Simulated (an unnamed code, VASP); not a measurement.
# Al (Al strained to the junction's net) in two plane-wave programs

Wanted: the spread between two codes on one cell, functional and k mesh. The structure shown is the end of the unnamed-code relaxation below.

Method: plane waves, with VASP 6.6.1 beside it; PBE, in the unnamed code.

### Step 1. Starting point

Symmetry: I4/mmm, No. 139, tetragonal system. Conventional cell: a = 2.850 Å, b = 2.850 Å, c = 4.060 Å, α = 90.00°, β = 90.00°, γ = 90.00°. Nearest to Al lie 12 Al at 2.85 to 2.86 Å.

### Step 2. The unnamed code: relaxation, PBE

The unnamed code runs on its default PAW (the set named soft_2) files.

This run makes the geometry at which the two programs are then compared.

Input file input.yaml:

```yaml
crystal:
  lattice:
    - [4.03, 0.0, 0.0]
    - [0.0, 4.03, 0.0]
    - [0.0, 0.0, 4.047]
  atoms:
    - { symbol: Al, position: [0.0, 0.0, 0.0] }
    - { symbol: Al, position: [0.5, 0.5, 0.0] }
    - { symbol: Al, position: [0.5, 0.0, 0.5] }
    - { symbol: Al, position: [0.0, 0.5, 0.5] }
kpoints:
  mp_grid: { grid: [8, 8, 8] }
scf:
  occupations: { method: fermi_dirac, width: 0.1 }
  max_iter: 150
hamiltonian:
  xc: pbe
relax:
  f_tol: 0.01
  max_steps: 40
  cell: { fix: [a, b, angles] }
```

Started as:

```sh
$ dft run input.yaml --threads 8 --pin off --max-ram 40960MiB --backend cuda --events-out ev --progress --plain --runs-dir out
```

Numbers of over 12 decimals in the logs are rounded to 6 here.

Log:

```text
Engine: dft, aarch64-unknown-linux-gnu
Pseudopotentials: kind: paw
Pseudopotential: Al, paw, valence charge 3, recommended cutoff 420 eV (normal), Al.paw
Functional definition: PBE
  parameter kappa = 0.804
  parameter beta = 0.066725
  exchange = pbe_x(kappa = kappa, mu = beta*pi^2/3)
  correlation = pbe_c(beta = beta)
device memory: the entry about to start is reckoned to put 1.4 GiB on a device that reports 182.5 GiB free
GPU FFT provider: cuFFT
GPU libraries: cuBLAS 13.8.1, cuFFT 12.4.0, cuSOLVER 12.3.2
GPU matrix products: emulated (plane waves: as basis.precision tells), large ones in fixed point in workspaces of 1.00 GiB
Crystal: 4 atoms, lattice volume = 65.727 Å³
Basis set: ecut = 420 eV, 1309 PW (Γ), exchange–correlation on 54×54×60 points (8 copies of the dense FFT grid, shifted against one another)
Bands: 10, of which v1, the nominal top of the filled ones, is band 6 counted from 1 (5 counted from 0)
Symmetry: 64 space group operations
Space group: I4/mmm (ITA 139), of the structure as read, at distance tolerance 4.0e-5 Å
k-points: 75 of 512
Non-local potential: Al, projectors of the file, l = 0: 2, l = 1: 2, l = 2: 1
PAW form: soft (Blöchl's): semilocal exchange-correlation on the pseudo side does not see the compensation charge
PAW one-centre angular grid: Al, 110 points (default); XC on 64 Gauss nodes
Initial density: superposition of atomic densities (neutral atoms: chi_scale 0, normalization atom), corrected by the library's trained network
Initial wavefunctions: pseudopotential atomic-orbital guess
GPU buffer pool allocated for 21870 grid points (all kernels)
GPU transforms: local potential and band sums: pruned to the plane-wave sphere, on 27×27×27
Functional: x = pbe(κ = 0.804, μ = 0.219515), c = pbe(β = 0.066725)
SCF iter   1: F=—  HF=-2150.049501 eV  |F-HF|=—  |Δ(HF+E_count)|=         —  Δρ=5.13e-4  dr2=8.46e-5  ethr=1.77e-3  ⟨swp⟩=6.0  Hψ=5800  notcnv=0
preconditioner: auto → none  [metal: Δε(μ)=0.058 eV  Ē_g=6.984 eV  σ=0.100 eV  W_gap=0.14  n_scr=6 (ndim 8)  ℏωp=15.9 eV  f_vac=0.000  D(μ)=1.43/eV (n_scr^D=6)  sad-step TF]
SCF iter   2: F=—  HF=-2150.049644 eV  |F-HF|=—  |Δ(HF+E_count)|=   1.44e-4  Δρ=2.86e-4  dr2=2.64e-5  ethr=7.05e-7  ⟨swp⟩=2.2  Hψ=1702  notcnv=0
SCF iter   3: F=—  HF=-2150.049672 eV  |F-HF|=—  |Δ(HF+E_count)|=   2.74e-5  Δρ=4.63e-5  dr2=1.55e-6  ethr=2.20e-7  ⟨swp⟩=2.0  Hψ=1160  notcnv=0
SCF iter   4: F=—  HF=-2150.049671 eV  |F-HF|=—  |Δ(HF+E_count)|=   3.98e-7  Δρ=2.14e-5  dr2=3.09e-7  ethr=1.30e-8  ⟨swp⟩=1.0  Hψ=750  notcnv=0
iter 5 did not close the SCF: its close was put off for the readings that it lacked (scf_convergence_deferred on its scf_iter line)
SCF iter   5: F=-2150.049671 eV  HF=-2150.049671 eV  |F-HF|=1.38e-9  |Δ(HF+E_count)|=   2.73e-8  Δρ=2.76e-6  dr2=5.43e-9  ethr=2.57e-9  ⟨swp⟩=1.3  Hψ=840  notcnv=0
SCF iter   6: F=-2150.049671 eV  HF=-2150.049671 eV  |F-HF|=1.00e-10  |Δ(HF+E_count)|=  5.67e-10  Δρ=7.56e-7  dr2=4.10e-10  ethr=4.53e-11  ⟨swp⟩=1.8  Hψ=2053  notcnv=0
SCF 1 converged in 6 iterations: F = -2150.049671 eV  dr2 = 4.10e-10
  greatest PAW one-centre occupation: 0.448 electrons in one spin orbital (limit 2), on the Al atom at site 3 (counted from 0), in its partial waves of l = 0
relax step   1: F+E_penalty+E_count = -2150.04967135 eV  Δ(F+E_penalty+E_count) = +0.000e0 eV  max|allowed force component| = 2.803e-25 eV/Å  Δτ_max = 0.0000 Å  P = +0.561 GPa  Ω = 65.727 Å³  fix = [a, b, alpha, beta, gamma]  reactions: a +0.647, b +0.647 GPa  (6 SCF iters, dr2 threshold 1.00e-7 eV, accepted)
[...]
relax step   2: F+E_penalty+E_count = -2150.04984986 eV  Δ(F+E_penalty+E_count) = -1.785e-4 eV  max|allowed force component| = 2.197e-25 eV/Å  Δτ_max = 0.0000 Å  P = +0.303 GPa  Ω = 65.938 Å³  energy of the carried Pulay correction = -9.645e-5 eV  fix = [a, b, alpha, beta, gamma]  reactions: a +0.439, b +0.439 GPa  (3 SCF iters, dr2 threshold 3.79e-7 eV, accepted)
[...]
relax step   3: F+E_penalty+E_count = -2150.04995848 eV  Δ(F+E_penalty+E_count) = -1.086e-4 eV  max|allowed force component| = 4.922e-28 eV/Å  Δτ_max = 0.0000 Å  P = +0.305 GPa  Ω = 65.938 Å³  fix = [a, b, alpha, beta, gamma]  reactions: a +0.440, b +0.440 GPa  stress off target by 3.61e-2 GPa on what of the cell is left free  SCF on the basis re-selected at this cell (its energy is not comparable with the rows above)  (4 SCF iters)
basis re-selected at this cell: Δ(F+E_penalty+E_count) = -1.086e-4 eV, ΔP = +0.002 GPa vs the last step (what re-selecting the basis moved, of the pressure what is left beyond the Pulay correction that the steps carried, after the strain that the cell walked since its last selection, with what the two solves' SCF thresholds leave and, on support functions, any second-order correction that the steps lacked; it is no m [...]
SCF converged after 4 iterations
Free energy (F): -2150.049958 eV
Harris-Foulkes:  -2150.049958 eV  (|F-HF|=0.00e0)
Internal energy: -2150.001631 eV  (E = F + TS)
E sigma→0 (E₀):  -2150.025795 eV
Entropy (-TS):   -0.048328 eV (-12.082 meV/atom)
Fermi energy:    8.036448 eV
--- Per-component energies (eV) ---
  E_band       = 42.368018
  E_kinetic    = 91.097936
  E_local      = 39.585551  (includes V_loc(G=0)·N_el)
  E_nonlocal   = 41.371279
  E_hartree    = 0.415741
  E_xc         = -158.959269
  E_vxc        = -115.863100  (∫ρ·V_xc dr)
  E_paw        = -1869.361715  (= ΣΔE_a)
  E_vpaw       = -14.655120  (= ΣTr[D̂ρ^β])
  E_aug_tail   = -0.000009  (compensation charges beyond the density's cutoff)
  E_ewald      = -294.151144
  E_smearing   = -0.048328  (= −TS)
  E_closure    = 0.000000  (closes the sum)
  Σ components = -2150.049958   (vs F -2150.049958, Δ=0.00e0)
--- Forces (eV/Å), atoms counted from 1 ---
  atom   1  Al     0.00000000    -0.00000000     0.00000000
  atom   2  Al    -0.00000000     0.00000000    -0.00000000
  atom   3  Al    -0.00000000    -0.00000000     0.00000000
  atom   4  Al    -0.00000000     0.00000000    -0.00000000
  max |Σ_I F_I| component: 5.05e-28 eV/Å
--- Stress (GPa, compression-positive) ---
        0.439975       0.000000       0.000000
       -0.000000       0.439975      -0.000000
        0.000000      -0.000000       0.036142
  P = ⅓ Tr σ = 0.3054 GPa (3.054 kbar)
--- Band table (eV; the first three rows and the last of 75) ---
  k-point 0: bands = ["-3.1795", "4.9626", "5.0691", "5.0691", "6.2482", "6.4007", "6.4007", "13.1504", "13.1504", "13.2344"]
  k-point 1: bands = ["-3.0393", "3.4947", "5.1972", "5.1972", "6.5360", "6.5360", "7.9584", "11.3731", "11.3731", "12.6834"]
  k-point 2: bands = ["-2.6196", "1.7754", "5.5817", "5.5817", "6.9369", "6.9369", "9.6978", "9.6978", "10.4039", "11.2455"]
  k-point 74: bands = ["3.3630", "3.3630", "3.3630", "3.3630", "3.5735", "3.5735", "3.5735", "3.5735", "19.2563", "19.2563"]
--- Relaxed structure (2 steps of the walk, 2 accepted, 1 SCFs on fresh bases) ---
  F+E_penalty+E_count = -2150.04995848 eV   max|allowed force component| = 4.922e-28 eV/Å   (the final SCF, on the basis selected at the relaxed cell)
  cell:  # Å, volume = 65.9385 Å³
    - [4.03, 0, 0]
    - [0, 4.03, 0]
    - [0, 0, 4.060026]
  atoms:
    - { symbol: Al, position: [0.0, 0.0, 0.0] }
    - { symbol: Al, position: [0.5, 0.5, 0] }
    - { symbol: Al, position: [0.5, 0, 0.500000] }
    - { symbol: Al, position: [0, 0.5, 0.500000] }
```

Run time: 1.8 s. Hardware: 1 × NVIDIA GB200 with 8 threads of Arm Neoverse V2, shared host; peak memory 1.1 GiB.

### Step 3. VASP: single point, PBE

The same cell, functional, mesh and smearing now go to VASP, with its own data sets.

Lines of VASP's logs that name or quote its potential files are left out.

Input file INCAR:

```
SYSTEM = Al
PREC = Accurate
ENCUT = 500
EDIFF = 1E-06
NELM = 120
ISMEAR = -1
SIGMA = 0.1
LREAL = .FALSE.
ALGO = Normal
GGA = PE
NBANDS = 12
LORBIT = 11
LWAVE = .FALSE.
LCHARG = .FALSE.
ISIF = 2
LASPH = .TRUE.
GGA_COMPAT = .FALSE.
```

Input file POSCAR:

```
Al
1.0
    4.0300000000      0.0000000000      0.0000000000
    0.0000000000      4.0300000000      0.0000000000
    0.0000000000      0.0000000000      4.0600264985
Al
4
Direct
    0.0000000000      0.0000000000      0.0000000000
    0.5000000000      0.5000000000      0.0000000000
    0.5000000000      0.0000000000      0.5000000000
    0.0000000000      0.5000000000      0.5000000000
```

Input file KPOINTS:

```
Automatic mesh
0
Gamma
8 8 8
0 0 0
```

Potentials, in the order of the species: Al (PBE family, release 64).

Started as:

```sh
$ mpirun -np 1 vasp_std
```

Log:

```text
[banner, memory and clock lines left out]
running    1 mpi-ranks, on    1 nodes
 distrk:  each k-point on    1 cores,    1 groups
 distr:  one band on    1 cores,    1 groups

 POSCAR found type information on POSCAR Al
 POSCAR found :  1 types and       4 ions
 LDA part: xc-table for (Slater+PW92), standard interpolation
 POSCAR, INCAR and KPOINTS ok, starting setup
 FFT: planning ... GRIDC
 FFT: planning ... GRID_SOFT
 FFT: planning ... GRID
 WAVECAR not read
 entering main loop
       N       E                     dE             d eps       ncg     rms          rms(c)
DAV:   1     0.647780549976E+01    0.64778E+01   -0.41062E+03  1816   0.740E+02
DAV:   2    -0.144450579836E+02   -0.20923E+02   -0.19590E+02  2228   0.936E+01
DAV:   3    -0.151075602675E+02   -0.66250E+00   -0.65273E+00  2292   0.140E+01
DAV:   4    -0.151124242812E+02   -0.48640E-02   -0.48555E-02  2092   0.146E+00
DAV:   5    -0.151124755952E+02   -0.51314E-04   -0.51313E-04  2212   0.161E-01    0.260E+00
DAV:   6    -0.150611791472E+02    0.51296E-01   -0.59451E-03  2044   0.511E-01    0.151E+00
DAV:   7    -0.150237922589E+02    0.37387E-01   -0.16929E-02  1976   0.804E-01    0.257E-01
DAV:   8    -0.150236878763E+02    0.10438E-03   -0.15197E-04  2272   0.926E-02    0.175E-02
DAV:   9    -0.150236812971E+02    0.65792E-05   -0.49816E-06  2084   0.131E-02    0.356E-03
DAV:  10    -0.150236792382E+02    0.20589E-05   -0.44020E-08  1340   0.191E-03    0.371E-03
DAV:  11    -0.150236789051E+02    0.33311E-06   -0.34789E-09  1200   0.478E-04
   1 F= -.15023679E+02 E0= -.14999560E+02  d E =-.482387E-01
```

Hardware: 1 MPI rank of Intel Xeon Platinum 8375C at 2.90GHz (Ice Lake), shared host.

Parts of OUTCAR (step 3):

```text
ion  position               nearest neighbor table
   1  0.000  0.000  0.000-   2 2.85   2 2.85   2 2.85   2 2.85   4 2.86   3 2.86   4 2.86   4 2.86
                             4 2.86   3 2.86   3 2.86   3 2.86
   2  0.500  0.500  0.000-   1 2.85   1 2.85   1 2.85   1 2.85   4 2.86   3 2.86   3 2.86   3 2.86
                             4 2.86   4 2.86   4 2.86   3 2.86
   3  0.500  0.000  0.500-   4 2.85   4 2.85   4 2.85   4 2.85   2 2.86   2 2.86   2 2.86   2 2.86
                             1 2.86   1 2.86   1 2.86   1 2.86
   4  0.000  0.500  0.500-   3 2.85   3 2.85   3 2.85   3 2.85   2 2.86   1 2.86   2 2.86   1 2.86
                             2 2.86   1 2.86   2 2.86   1 2.86

  LATTYP: Found a simple tetragonal cell.
 ALAT       =     4.0300000000
 C/A-ratio  =     1.0074507440

 Subroutine GETGRP returns: Found 16 space group operations
 (whereof 16 operations were pure point group operations)

The static configuration has the point symmetry D_4h.

 Found     75 irreducible k-points:

   k-points           NKPTS =     75   k-points in BZ     NKDIM =     75   number of bands    NBANDS=     12

   dimension x,y,z NGX =    30 NGY =   30 NGZ =   30
   dimension x,y,z NGXF=    60 NGYF=   60 NGZF=   60

   ENCUT  =  500.0 eV  36.75 Ry    6.06 a.u.   7.35  7.35  7.40*2*pi/ulx,y,z

   NELECT =      12.0000    total number of electrons

 k-points in reciprocal lattice and weights: Automatic mesh
   0.00000000  0.00000000  0.00000000       0.002
   0.12500000  0.00000000  0.00000000       0.008
   0.25000000  0.00000000  0.00000000       0.008
   0.37500000  0.00000000  0.00000000       0.008
   0.50000000  0.00000000  0.00000000       0.004
   0.12500000  0.12500000  0.00000000       0.008
   0.25000000  0.12500000  0.00000000       0.016
   0.37500000  0.12500000  0.00000000       0.016
   0.50000000  0.12500000  0.00000000       0.008
[...]
0.50000000  0.37500000  0.50000000       0.008
   0.50000000  0.50000000  0.50000000       0.002

 average (electrostatic) potential at core
       1 -72.6090       2 -72.6090       3 -72.6090       4 -72.6090

 E-fermi :   8.0949

 k-point     1 :       0.0000    0.0000    0.0000
  band No.  band energies     occupation
    ...
      3       5.1201      2.00000
      4       5.1201      2.00000
      5       6.3077      2.00000
      6       6.4603      2.00000
      7       6.4603      2.00000
      8      13.2405      0.00000
      9      13.2405      0.00000
     10      13.3252      0.00000
     11      13.5385      0.00000
     12      13.5403      0.00000

 k-point     2 :       0.1250    0.0000    0.0000
  band No.  band energies     occupation
    ...
      3       5.1439      2.00000
      4       5.2503      2.00000
      5       6.4453      2.00000
      6       6.5976      2.00000
      7       8.1844      0.58023
      8      11.4330      0.00000
      9      11.5315      0.00000
     10      12.6744      0.00000
     11      12.8322      0.00000
     12      13.3811      0.00000

 k-point     3 :       0.2500    0.0000    0.0000
  band No.  band energies     occupation
    ...
      2       1.8992      2.00000
      3       5.5353      2.00000
      4       5.6413      2.00000
      5       6.8534      1.99999
      6       7.0040      1.99996
      7       9.7267      0.00000
      8       9.8275      0.00000
      9      10.6655      0.00000
     10      11.2175      0.00000
     11      11.3707      0.00000
    ...

  Total        0.1645286      0.1645286     -0.0022472      0.0000000      0.0000000     -0.0000000
  in kB        3.9977262      3.9977262     -0.0546019      0.0000000      0.0000000     -0.0000000
  external PRESSURE =       2.6469501 kB  Pullay stress =       0.0000000 kB

  energy-cutoff  :      500.00
  volume of cell :       65.94
      direct lattice vectors                 reciprocal lattice vectors
     4.030000000  0.000000000  0.000000000     0.248138958  0.000000000  0.000000000
     0.000000000  4.030000000  0.000000000     0.000000000  0.248138958  0.000000000
     0.000000000  0.000000000  4.060026499     0.000000000  0.000000000  0.246303811

 POSITION                                       TOTAL-FORCE (eV/Angst)
 -----------------------------------------------------------------------------------
      0.00000      0.00000      0.00000         0.000000     -0.000000     -0.000000
      2.01500      2.01500      0.00000        -0.000000     -0.000000      0.000000
      2.01500      0.00000      2.03001         0.000000      0.000000     -0.000000
      0.00000      2.01500      2.03001        -0.000000     -0.000000     -0.000000
 -----------------------------------------------------------------------------------
    total drift:                               -0.000000     -0.000000      0.000000

  FREE ENERGIE OF THE ION-ELECTRON SYSTEM (eV)
  ---------------------------------------------------
  free  energy   TOTEN  =       -15.0236789051 eV

  energy  without entropy=      -14.9754401809  energy(sigma->0) =      -14.99955954

 total charge
# of ion       s       p       d       tot
------------------------------------------
    1        0.431   0.338   0.000   0.769
    2        0.431   0.338   0.000   0.769
    3        0.431   0.338   0.000   0.769
    4        0.431   0.338   0.000   0.769
--------------------------------------------------
tot          1.724   1.352   0.000   3.075

[... 3 further parts left out ...]
```

The run ends at a pressure of 0.26 GPa.

### Step 4. Differences

Known differences besides the potentials themselves: the cutoff is 420 eV in the unnamed code and 500 eV in VASP; the unnamed code's pressure holds a Pulay correction, VASP's none. Total energies have different zeros and are not compared.

Compared:

```tsv
quantity	unnamed code	VASP	difference
pressure (GPa)	0.31	0.26	+0.04
```

### Step 5. Results

| Quantity | Value |
| --- | --- |
| difference in pressure (single point, PBE) | 0.041 GPa |

The difference in pressure is 0.041 GPa (single point, PBE), within the 1 GPa picked in this series as the mark of a large difference. How closely two codes agree says nothing of how well the functional describes the real material.

[Lines on the potential files, build, host, timing and source positions are cut from VASP's logs without a mark.]

[Logs are printed without paths, hosts, clocks, repeated set-up lines and the standing remarks that a program may print on its own settings, such as how far it seeks lower states.]

[Hosts, paths, dates, database ids (printed as entryN), source tags and the programs' standing remarks are cut or masked in the printed files.]

[VASP runs that did not converge can be left out without a line of their own.]
